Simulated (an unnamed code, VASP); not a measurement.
# Two plane-wave programs on CeSb2Rh2

```xyz
5
Lattice="0.0000 4.4566 0.0000 4.4566 0.0000 0.0000 2.2283 2.2283 -5.0537" Properties=species:S:1:pos:R:3 pbc="T T T"
Sb    2.2283    2.2283   -1.2634
Sb    4.4566    4.4566   -3.7902
Ce    0.0000    0.0000    0.0000
Rh    2.2283    4.4566   -2.5268
Rh    4.4566    2.2283   -2.5268
```

The cell was built by a generator and needn't be a form met in nature.

Alike in both runs: task single point; functional PBE; k mesh 5 × 5 × 5; no spin polarisation.

|  | VASP | unnamed code |
| --- | --- | --- |
| version | VASP 6.6.1 | unnamed code |
| potentials or method | VASP PAW PBE potentials, release 64 (Sb, Ce, Rh_pv) | PAW plane waves |
| plane-wave cutoff (eV) | 520 | 550 |
| occupations | fermi-dirac, width 0.1 eV | fermi-dirac |
| valence electrons in the cell | 52 | 76 |

```csv
,VASP,unnamed code,unnamed code less VASP
gap on the k mesh at the Fermi level (eV),none,none,-
pressure (GPa),12.3,12.5,+0.22
largest component of the traceless stress (GPa),9.34,8.99,-0.356
rms of the force components (eV/Å),0.812,0.755,-0.0565
```

Atom by atom the forces differ by 0.057 eV/Å (rms over components). A gap of «none» marks a metal or a gap that the smearing closes. The two sets of potentials don't hold the same shells in valence.

Caveats: without U or exact exchange the f levels are misplaced, which can close gaps and shift moments and volumes; forces of over 1 eV/Å show positions far from the minimum, so gaps and moduli don't describe the material at rest. Spin polarisation is off, so any magnetic state and its effect on volume and gap are missing. Spin-orbit coupling is left out, which matters for the levels of Ce, Sb.

Cost of the runs:

- unnamed code: 8.1 s of wall time on 1 thread of an Arm Neoverse V2, started by `dft run input.yaml --threads 1 --pin off --max-ram 2560MiB --backend cpu --events-out ev --progress --plain --runs-dir out`.

Each run was timed once on a host shared with other jobs, which can slow it. A time includes anything else that the run computed. The unnamed code was a development build.
